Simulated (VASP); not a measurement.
# SrB6 (P6/mmm) in VASP: a series of runs

The runs below take SrB6 through single point, relaxation of cell and atoms, with PBE+D3(BJ).

All numbers are computed with VASP 6.6.1; they aren't measurements. Logs are shortened: lines on timing, memory, paths and dates and some standing lists are left out, and cuts for length are marked.

## 1. The cell of the first run

Symmetry: P6/mmm, No. 191, hexagonal system. Conventional cell: a = 5.059 Å, b = 5.059 Å, c = 4.846 Å, α = 90.00°, β = 90.00°, γ = 120.00°. Within 3.9 Å of Sr (site symmetry 6/mmm) lie 12 B at 2.96 Å. Within 2.2 Å of B (site symmetry m2m) lie 3 B at 1.66 to 1.70 Å.

## 2. Single point, PBE+D3(BJ)

INCAR

```
PREC = Accurate
ENCUT = 520
EDIFF = 1E-6
ISMEAR = 0
SIGMA = 0.1
LREAL = False
LASPH = True
NELM = 100
ALGO = Normal
ISIF = 2
LWAVE = False
LCHARG = False
GGA = PE
IVDW = 12
NBANDS = 23
```

KPOINTS

```
Automatic mesh
0
Gamma
  9 9 8
```

POSCAR

```
SrB6
1.0
    5.0589084724      0.0000000000      0.0000000000
   -2.5294542362      4.3811432525      0.0000000000
    0.0000000000      0.0000000000      4.8462053457
Sr B
1 6
Direct
    0.0000000000      0.0000000000      0.5000000000
    0.6645231388      0.6645231388      0.0000000000
    0.3354768612      0.0000000000      0.0000000000
    0.0000000000      0.3354768612      0.0000000000
    0.0000000000      0.6645231388      0.0000000000
    0.6645231388      0.0000000000      0.0000000000
    0.3354768612      0.3354768612      0.0000000000
```

Potentials or basis: VASP PAW PBE potentials, release 64 (Sr_sv, B).

Run with:

```console
$ cat potpaw_PBE.64/Sr_sv/POTCAR potpaw_PBE.64/B/POTCAR > POTCAR
$ mpirun -np 1 vasp_std > vasp.out
```

OUTCAR:

```text
PREC = Accurate
   ENCUT = 520
   EDIFF = 1E-6
   ISMEAR = 0
   LREAL = False
   LASPH = True
   NELM = 100
   ISIF = 2
   GGA = PE
   IVDW = 12
 IVDW          = 12

 ion  position               nearest neighbor table
   1  0.000  0.000  0.500-   2 2.96   4 2.96   5 2.96   7 2.96   2 2.96   4 2.96   5 2.96   7 2.96
                             3 2.96   6 2.96   6 2.96   3 2.96
   2  0.665  0.665  0.000-   7 1.66   6 1.70   5 1.70   1 2.96   1 2.96
   3  0.335  0.000  0.000-   6 1.66   5 1.70   7 1.70   1 2.96   1 2.96
   4  0.000  0.335  0.000-   5 1.66   6 1.70   7 1.70   1 2.96   1 2.96
   5  0.000  0.665  0.000-   4 1.66   3 1.70   2 1.70   1 2.96   1 2.96
   6  0.665  0.000  0.000-   3 1.66   2 1.70   4 1.70   1 2.96   1 2.96
   7  0.335  0.335  0.000-   2 1.66   3 1.70   4 1.70   1 2.96   1 2.96

  LATTYP: Found a hexagonal cell.
 ALAT       =     5.0589084724
 C/A-ratio  =     0.9579547391

  Lattice vectors:

 A1 = (   5.0589084724,   0.0000000000,   0.0000000000)
 A2 = (  -2.5294542362,   4.3811432525,   0.0000000000)
 A3 = (   0.0000000000,   0.0000000000,   4.8462053457)

Analysis of symmetry for initial positions (statically):
=====================================================================
 Subroutine PRICEL returns:
 Original cell was already a primitive cell.

 Routine SETGRP: Setting up the symmetry group for a
 hexagonal supercell.

 Subroutine GETGRP returns: Found 24 space group operations
 (whereof 24 operations were pure point group operations)
 out of a pool of 24 trial point group operations.

The static configuration has the point symmetry D_6h.

Analysis of symmetry for dynamics (positions and initial velocities):
=====================================================================
 Subroutine PRICEL returns:
 Original cell was already a primitive cell.

 Routine SETGRP: Setting up the symmetry group for a
 hexagonal supercell.

 Subroutine GETGRP returns: Found 24 space group operations
 (whereof 24 operations were pure point group operations)
 out of a pool of 24 trial point group operations.

The dynamic configuration has the point symmetry D_6h.

 Subroutine INISYM returns: Found 24 space group operations
 (whereof 24 operations are pure point group operations),
 and found     1 'primitive' translations

[... 107 lines left out ...]
   NSW    =      0    number of steps for IOM
   IBRION =     -1    ionic relax: 0-MD 1-quasi-New 2-CG
   NFREE  =      0    steps in history (QN), initial steepest desc. (CG)
   ISIF   =      2    stress and relaxation
   ISYM   =      2    0-nonsym 1-usesym 2-fastsym
   POTIM  = 0.5000    time-step for ionic-motion
   TEBEG  =    0.0;   TEEND  =   0.0 temperature during run
   PSTRESS=    0.0 pullay stress
   NELECT =      28.0000    total number of electrons
   NUPDOWN=      -1.0000    fix difference up-down
   EMIN   =  10.00;   EMAX   =-10.00  energy-range for DOS
   EFERMI =   0.00;   METHOD = LEGACY
   ISMEAR =     0;   SIGMA  =   0.10  broadening in eV -4-tet -1-fermi 0-gaus
   EFERMI_NEDOS =   21; number of points for ismear=-14 and -15
   IALGO  =     38    algorithm
   IMIX   =      4    mixing-type and parameters
     AMIX     =   0.40;   BMIX     =  1.00
     AMIX_MAG =   1.60;   BMIX_MAG =  1.00
  volume/ion in A,a.u.               =      15.34       103.55
  Fermi-wavevector in a.u.,A,eV,Ry     =   1.045792  1.976261 14.880443  1.093682
  Thomas-Fermi vector in A             =   2.180603
   LORBIT       =      0    0 simple, 1 ext, 2 COOP (PROOUT), +10 PAW based schemes
   GGA     = PE    functional components
   LHFCALC =     F    Hartree Fock is set to
   AEXX    =    0.0000 exact exchange contribution
   IVDW    =    12    specifies the selected vdW correction
   LEPSILON=     F    determine dielectric tensor
   LRPA    =     F    only Hartree local field effects (RPA)
 non-spin polarized calculation
 Gauss-broadening in eV      SIGMA  =   0.10
  energy-cutoff  :      520.00
  volume of cell :      107.41
 maximum number of plane-waves:      2934
 NGX is ok and might be reduce to    40
   NGX = 19   NGY = 19   NGZ = 19

 number of electron      27.9999999 magnetization

 Free energy of the ion-electron system (eV)
  ---------------------------------------------------
  ext. energy  EPLUGINS =         0.00000000
  ---------------------------------------------------
  free energy    TOTEN  =       -38.34414053 eV

  energy without entropy =      -38.31973343  energy(sigma->0) =      -38.33193698

 E-fermi :   1.6761     XC(G=0):  -8.7898

 val. band max:        1.6390893523   @ k =   0.3333   0.1111   0.1250
 cond. band min:       1.6824461093   @ k =   0.3333   0.2222   0.5000
 fundamental gap:      0.0433567570
 Fermi energy:         1.6760971944

 k-point     1 :       0.0000    0.0000    0.0000
  band No.  band energies     occupation
      1     -33.2984      2.00000
      2     -15.4036      2.00000
      3     -15.4036      2.00000
      4     -15.2590      2.00000
      5      -8.9710      2.00000
      6      -3.7121      2.00000
[... 613 lines left out ...]
     22       8.1362      0.00000
     23       8.1804      0.00000

 [... further k-points ...]

------------------------ aborting loop because EDIFF is reached ----------------------------------------

 Edisp (eV)   -1.05863

 E8    (eV) :    -0.4311

  FORCE on cell =-STRESS in cart. coord.  units (eV):
  Direction    XX          YY          ZZ          XY          YZ          ZX
  --------------------------------------------------------------------------------------
  -------------------------------------------------------------------------------------
  Total       0.04835     0.04835     0.11473     0.00000    -0.00000     0.00000
  in kB       0.72115     0.72115     1.71141     0.00000    -0.00000     0.00000
  external pressure =        1.05 kB  Pullay stress =        0.00 kB

 VOLUME and BASIS-vectors are now :
 -----------------------------------------------------------------------------
  energy-cutoff  :      520.00
  volume of cell :      107.41
      direct lattice vectors                 reciprocal lattice vectors
     5.058908472  0.000000000  0.000000000     0.197671099  0.114125463  0.000000000
    -2.529454236  4.381143253  0.000000000     0.000000000  0.228250925  0.000000000
     0.000000000  0.000000000  4.846205346     0.000000000  0.000000000  0.206347014

 POSITION                                       TOTAL-FORCE (eV/Angst)
 -----------------------------------------------------------------------------------
      0.00000      0.00000      2.42310         0.000000      0.000000      0.000000
      1.68088      2.91137      0.00000        -0.002170     -0.003759      0.000000
      1.69715      0.00000      0.00000         0.004341     -0.000000      0.000000
     -0.84857      1.46977      0.00000        -0.002170      0.003759     -0.000000
     -1.68088      2.91137      0.00000         0.002170     -0.003759      0.000000
      3.36176      0.00000      0.00000        -0.004341      0.000000     -0.000000
      0.84857      1.46977      0.00000         0.002170      0.003759     -0.000000
 -----------------------------------------------------------------------------------
    total drift:                               -0.000000      0.000000      0.000000

  FREE ENERGIE OF THE ION-ELECTRON SYSTEM (eV)
  ---------------------------------------------------
  free  energy   TOTEN  =       -39.4027717889 eV

  energy  without entropy=      -39.3783646818  energy(sigma->0) =      -39.39056824
```

OSZICAR:

```text
N       E                     dE             d eps       ncg     rms          rms(c)
DAV:   1     0.960269516070E+02    0.96027E+02   -0.12586E+04  2760   0.106E+03
DAV:   2    -0.368751775832E+02   -0.13290E+03   -0.12649E+03  3970   0.216E+02
DAV:   3    -0.440665705085E+02   -0.71914E+01   -0.71153E+01  4154   0.436E+01
DAV:   4    -0.442626352208E+02   -0.19606E+00   -0.19580E+00  4315   0.584E+00
DAV:   5    -0.442672220353E+02   -0.45868E-02   -0.45866E-02  3906   0.671E-01    0.139E+01
DAV:   6    -0.393067501479E+02    0.49605E+01   -0.59487E+00  3461   0.876E+00    0.976E+00
DAV:   7    -0.383382955471E+02    0.96845E+00   -0.56241E+00  3585   0.764E+00    0.859E+00
DAV:   8    -0.383278888551E+02    0.10407E-01   -0.40810E-01  3557   0.253E+00    0.674E+00
DAV:   9    -0.384122910698E+02   -0.84402E-01   -0.17633E-01  3377   0.158E+00    0.296E+00
DAV:  10    -0.383430043646E+02    0.69287E-01   -0.23158E-01  3328   0.189E+00    0.138E+00
DAV:  11    -0.383443142882E+02   -0.13099E-02   -0.11616E-02  3413   0.494E-01    0.135E+00
DAV:  12    -0.383437019453E+02    0.61234E-03   -0.11051E-03  3681   0.178E-01    0.461E-01
DAV:  13    -0.383442779155E+02   -0.57597E-03   -0.39057E-03  3966   0.302E-01    0.109E+00
DAV:  14    -0.383441063000E+02    0.17162E-03   -0.61642E-04  3543   0.145E-01    0.346E-01
DAV:  15    -0.383441487019E+02   -0.42402E-04   -0.42168E-04  4020   0.994E-02    0.180E-01
DAV:  16    -0.383441400406E+02    0.86613E-05   -0.46223E-05  3608   0.415E-02    0.159E-02
DAV:  17    -0.383441405332E+02   -0.49262E-06   -0.62240E-06  3904   0.112E-02
   1 F= -.39402772E+02 E0= -.39390568E+02  d E =-.244071E-01
```

Wall time 88 s (1 thread of Intel Xeon 6975P-C (Granite Rapids), shared host); peak memory 0.31 GiB.

Results:

```yaml
Free_energy: -39.4028 eV
Pressure: 0.1 GPa
Largest_force: 0.004 eV/Å
Band_gap_on_the_k_mesh: zero (bands 14 and 15 overlap by 2.12 eV)
Dispersion_energy_per_atom: -0.151 eV
```

Forces in eV/Å, atoms in the order of the input:
```
Sr   0.000  0.000  0.000
B   -0.002 -0.004  0.000
B    0.004  0.000  0.000
B   -0.002  0.004  0.000
B    0.002 -0.004  0.000
B   -0.004  0.000  0.000
B    0.002  0.004  0.000
```

Stress tensor (GPa, compression positive):
```
0.07 0.00 0.00
0.00 0.07 0.00
0.00 0.00 0.17
```

Levels at points of the mesh, in eV from the Fermi level:
```tsv
k point	band 11	band 12	band 13	band 14	band 15	band 16	band 17	band 18
(0.00, 0.00, 0.00)	-3.96	-2.60	0.99	0.99	1.75	1.84	1.84	2.70
(0.00, 0.00, 0.50)	-3.92	-3.91	1.32	1.32	1.90	1.90	2.42	2.42
```

## 3. Relaxation of cell and atoms, PBE+D3(BJ)

INCAR

```
SYSTEM = SrB6
  PREC = Accurate
  ENCUT = 600
  EDIFF = 1E-7
  ISMEAR = 0
  SIGMA = 0.1
  LREAL = .FALSE.
  LASPH = .TRUE.
  NELM = 100
  ALGO = Normal
  ISIF = 3
  LWAVE = .FALSE.
  LCHARG = .FALSE.
  GGA = PE
  IVDW = 12
  IBRION = 2
  NSW = 100
  EDIFFG = -0.01
```

KPOINTS

```
regular mesh
0
G
  9 9 8
  0 0 0
```

POSCAR

```
SrB6
1.0
    5.0563661612      0.0000000000      0.0000000000
   -2.5281830806      4.3789415464      0.0000000000
    0.0000000000      0.0000000000      4.8433325922
Sr B
1 6
Direct
    0.0000000000      0.0000000000      0.5000000000
    0.6645164080      0.6645164080      0.0000000000
    0.3354835920      0.0000000000      0.0000000000
    0.0000000000      0.3354835920      0.0000000000
    0.0000000000      0.6645164080      0.0000000000
    0.6645164080      0.0000000000      0.0000000000
    0.3354835920      0.3354835920      0.0000000000
```

Potentials or basis: VASP PAW PBE potentials, release 64 (Sr_sv, B).

Run with:

```console
$ cat potpaw_PBE.64/Sr_sv/POTCAR potpaw_PBE.64/B/POTCAR > POTCAR
$ mpirun -np 1 vasp_std > vasp.out
```

OUTCAR:

```text
SYSTEM = SrB6
   PREC = Accurate
   ENCUT = 600
   EDIFF = 1E-7
   ISMEAR = 0
   LREAL = .FALSE.
   LASPH = .TRUE.
   NELM = 100
   ISIF = 3
   GGA = PE
   IVDW = 12
   IBRION = 2
   NSW = 100
   EDIFFG = -0.01
 IVDW          = 12

 ion  position               nearest neighbor table
   1  0.000  0.000  0.500-   2 2.96   4 2.96   5 2.96   7 2.96   2 2.96   4 2.96   5 2.96   7 2.96
                             3 2.96   6 2.96   6 2.96   3 2.96
   2  0.665  0.665  0.000-   7 1.66   6 1.70   5 1.70   1 2.96   1 2.96
   3  0.335  0.000  0.000-   6 1.66   5 1.70   7 1.70   1 2.96   1 2.96
   4  0.000  0.335  0.000-   5 1.66   6 1.70   7 1.70   1 2.96   1 2.96
   5  0.000  0.665  0.000-   4 1.66   3 1.70   2 1.70   1 2.96   1 2.96
   6  0.665  0.000  0.000-   3 1.66   2 1.70   4 1.70   1 2.96   1 2.96
   7  0.335  0.335  0.000-   2 1.66   3 1.70   4 1.70   1 2.96   1 2.96

  LATTYP: Found a hexagonal cell.
 ALAT       =     5.0563661612
 C/A-ratio  =     0.9578682472

  Lattice vectors:

 A1 = (   5.0563661612,   0.0000000000,   0.0000000000)
 A2 = (  -2.5281830806,   4.3789415464,   0.0000000000)
 A3 = (   0.0000000000,   0.0000000000,   4.8433325922)

Analysis of symmetry for initial positions (statically):
=====================================================================
 Subroutine PRICEL returns:
 Original cell was already a primitive cell.

 Routine SETGRP: Setting up the symmetry group for a
 hexagonal supercell.

 Subroutine GETGRP returns: Found 24 space group operations
[... 163 lines left out ...]
 maximum number of plane-waves:      3612
   NGX = 21   NGY = 21   NGZ = 19

--------------------------------------- Ionic step        1  -------------------------------------------

 number of electron      28.0000001 magnetization

 Free energy of the ion-electron system (eV)
  ---------------------------------------------------
  ext. energy  EPLUGINS =         0.00000000
  ---------------------------------------------------
  free energy    TOTEN  =       -38.34642044 eV

  energy without entropy =      -38.32206407  energy(sigma->0) =      -38.33424225

------------------------ aborting loop because EDIFF is reached ----------------------------------------

 Edisp (eV)   -1.06028

 E8    (eV) :    -0.4318
[... 126 lines left out ...]
--------------------------------------- Ionic step        4  -------------------------------------------

 number of electron      28.0000001 magnetization

 Free energy of the ion-electron system (eV)
  ---------------------------------------------------
  ext. energy  EPLUGINS =         0.00000000
  ---------------------------------------------------
  free energy    TOTEN  =       -38.34966549 eV

  energy without entropy =      -38.32523817  energy(sigma->0) =      -38.33745183

 E-fermi :   1.6716     XC(G=0):  -8.7837

 val. band max:        1.6347635664   @ k =   0.3333   0.1111   0.1250
 cond. band min:       1.6782932431   @ k =   0.3333   0.2222   0.5000
 fundamental gap:      0.0435296766
 Fermi energy:         1.6716448696

 k-point     1 :       0.0000    0.0000    0.0000
  band No.  band energies     occupation
      1     -33.3103      2.00000
      2     -15.4151      2.00000
      3     -15.4151      2.00000
      4     -15.2692      2.00000
      5      -8.9719      2.00000
      6      -3.7152      2.00000
[... 481 lines left out ...]
      5      -7.1976      2.00000
      6      -6.8492      2.00000
[... 10 lines left out ...]
     17       5.3849      0.00000
     18       5.3849      0.00000

 [... further k-points ...]

------------------------ aborting loop because EDIFF is reached ----------------------------------------

 Edisp (eV)   -1.05728

 E8    (eV) :    -0.4306
[... 30 lines left out ...]
  FREE ENERGIE OF THE ION-ELECTRON SYSTEM (eV)
  ---------------------------------------------------
  free  energy   TOTEN  =       -39.4069439184 eV

  energy  without entropy=      -39.3825165903  energy(sigma->0) =      -39.39473025

 reached required accuracy - stopping structural energy minimisation
```

OSZICAR:

```text
N       E                     dE             d eps       ncg     rms          rms(c)
DAV:   1     0.124021293357E+03    0.12402E+03   -0.13867E+04  2160   0.151E+03
[... 41 lines left out ...]
DAV:   1    -0.383497530468E+02   -0.47597E-03   -0.37252E-03  2180   0.402E-01    0.883E-02
DAV:   2    -0.383496786524E+02    0.74394E-04   -0.15841E-04  2550   0.707E-02    0.232E-02
DAV:   3    -0.383496668476E+02    0.11805E-04   -0.30020E-05  2720   0.300E-02    0.705E-03
DAV:   4    -0.383496659525E+02    0.89511E-06   -0.38767E-06  3338   0.110E-02    0.492E-03
DAV:   5    -0.383496657905E+02    0.16194E-06   -0.49285E-07  2646   0.340E-03    0.277E-03
DAV:   6    -0.383496654791E+02    0.31149E-06   -0.90729E-08  1480   0.191E-03    0.516E-04
DAV:   7    -0.383496654947E+02   -0.15604E-07   -0.27015E-08  1104   0.932E-04
   4 F= -.39406944E+02 E0= -.39394730E+02  d E =-.499924E-04
```

CONTCAR:

```text
SrB6
   1.00000000000000
     5.0599179107999355    0.0000000000000000   -0.0000000000000000
    -2.5299589553999677    4.3820174517813522   -0.0000000000000000
    -0.0000000000000000    0.0000000000000000    4.8510855282843846
  Sr              B
     1     6
Direct
     0.0000000000000000    0.0000000000000000    0.5000000000000000
     0.6644885240790005    0.6644885240790005    0.0000000000000000
     0.3355114759209995    0.0000000000000000    1.0000000000000000
     0.0000000000000000    0.3355114759209995    0.0000000000000000
     0.0000000000000000    0.6644885240790005    1.0000000000000000
     0.6644885240790005    0.0000000000000000    0.0000000000000000
     0.3355114759209995    0.3355114759209995    1.0000000000000000

  0.00000000E+00  0.00000000E+00  0.00000000E+00
  0.00000000E+00  0.00000000E+00  0.00000000E+00
  0.00000000E+00  0.00000000E+00  0.00000000E+00
  0.00000000E+00  0.00000000E+00  0.00000000E+00
  0.00000000E+00  0.00000000E+00  0.00000000E+00
  0.00000000E+00  0.00000000E+00  0.00000000E+00
  0.00000000E+00  0.00000000E+00  0.00000000E+00
```

Wall time 3.5 min (1 thread of Intel Xeon 6975P-C (Granite Rapids), shared host); peak memory 0.35 GiB.

What came out:

- Free energy: -39.4069 eV
- Relaxed volume: 15.37 Å³/atom
- Relaxed cell: a = 5.060 Å, b = 5.060 Å, c = 4.851 Å, α = 90.00°, β = 90.00°, γ = 120.00°
- Space group after relaxing (to 0.1 Å): P6/mmm (No. 191)
- Energy gained by relaxing: 0.0 meV/atom
- Ionic steps: 4
- Pressure after relaxing: 0.0 GPa
- Largest force after relaxing: 0.004 eV/Å
- Band gap on the k mesh: zero (bands 14 and 15 overlap by 2.12 eV)
- Dispersion energy per atom: -0.151 eV

Forces in eV/Å, atoms in the order of the input:
```
Sr   0.000  0.000  0.000
B    0.002  0.003  0.000
B   -0.004  0.000  0.000
B    0.002 -0.003  0.000
B   -0.002  0.003  0.000
B    0.004  0.000  0.000
B   -0.002 -0.003  0.000
```

Step by step:
```tsv
step	energy change (eV)	largest force (eV/Å)	pressure (GPa)	volume (Å³)
1	0.0000	0.0037	0.23	107.24
2	-0.0002	0.0016	-0.05	107.58
3	-0.0002	0.0007	0.00	107.52
4	-0.0002	0.0035	0.00	107.56
```

Final structure:
```
CELL_PARAMETERS angstrom
5.05992 0.00000 0.00000
-2.52996 4.38202 0.00000
0.00000 0.00000 4.85109
ATOMIC_POSITIONS crystal
Sr 0.00000 0.00000 0.50000
B 0.66449 0.66449 0.00000
B 0.33551 0.00000 0.00000
B 0.00000 0.33551 0.00000
B 0.00000 0.66449 0.00000
B 0.66449 0.00000 0.00000
B 0.33551 0.33551 0.00000
```

Levels at points of the mesh, in eV from the Fermi level:
| k point | band 12 | band 13 | band 14 | band 15 | band 16 | band 17 |
| --- | --- | --- | --- | --- | --- | --- |
| (0.00, 0.00, 0.00) | -2.60 | 1.00 | 1.00 | 1.74 | 1.84 | 1.84 |
| (0.00, 0.00, 0.50) | -3.91 | 1.32 | 1.32 | 1.90 | 1.90 | 2.41 |

The gap in the log of VASP goes by the Fermi energy; the results here count the filled bands.